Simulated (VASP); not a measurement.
Consider the following.

```
MgTe
1.0
    0.00000     3.23223     3.23223
    3.23223     0.00000     3.23223
    3.23223     3.23223     0.00000
Mg Te
1 1
Direct
  0.00000   0.00000   0.00000
  0.25000   0.25000   0.25000
```

Level of theory: optB86b-vdW, VASP's PBE PAW potentials (set 64) (plane waves; VASP). Numerical set-up: 520 eV cut-off, 7×7×7 Γ-centred mesh, Gaussian smearing of 0.050 eV, potentials Mg Te.

Unless said otherwise, spin-orbit coupling is left out, though it shifts the bands of the heavy elements here.

Question: Predict the energy per atom (σ→0), band gap (on the k-mesh) with the smallest direct gap where there is one.

Answer: 
```json
{
  "band gap (on the k-mesh)": "2.41 eV",
  "smallest direct gap (on the k-mesh)": "2.41 eV",
  "energy per atom (σ→0)": "-1.585 eV/atom"
}
```

Only differences to runs with the same potentials and settings are physical.

The compound is MgTe in the zinc blende structure, whereas wurtzite is the usual form. It was relaxed first. The start is the result of an earlier pass.
